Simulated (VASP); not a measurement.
A cell of SrHfO3 (space group Pm-3m) near equilibrium:

```xyz
5
Lattice="4.0965 0.0000 0.0000 0.0000 4.0965 0.0000 0.0000 0.0000 4.0965" Properties=species:S:1:pos:R:3 pbc="T T T"
Sr     2.0482     2.0482     2.0482
Hf     0.0000     0.0000     0.0000
O      0.0000     2.0482     0.0000
O      2.0482     0.0000     0.0000
O      0.0000     0.0000     2.0482
```

Method: PBEsol GGA, VASP's PBE PAW potentials (set 64) (plane waves; VASP 6.6.1).

Unless said otherwise, spin-orbit coupling is left out, though it shifts the bands of the heavy elements here.

| run | ΔE (meV/atom) | σxx | σyy | σzz | largest shear component, with its sign (GPa) | gap (eV) |
|---|---|---|---|---|---|---|
| as it is | 0.0 | -0.24 | -0.24 | -0.24 | 0.00 | 3.69 |
| after one change | 30.1 | 3.07 | 3.07 | 18.49 | 0.00 | 3.58 |
Stress is in GPa, positive when the cell is compressed; gaps are those on the k-mesh, and 0.00 means metallic.

**Question.** Name the change that produced these shifts.
(A) uniaxial strain of -4.0 % along z
(B) isotropic strain of +3.0 %
(C) biaxial strain of -2.0 % in the yz plane
(D) isotropic strain of -4.0 %

**Answer.** A, uniaxial strain of -4.0 % along z

The structure comes from a computed database's SrHfO3 entry (Pm-3m); how it stands against other phases isn't given here.
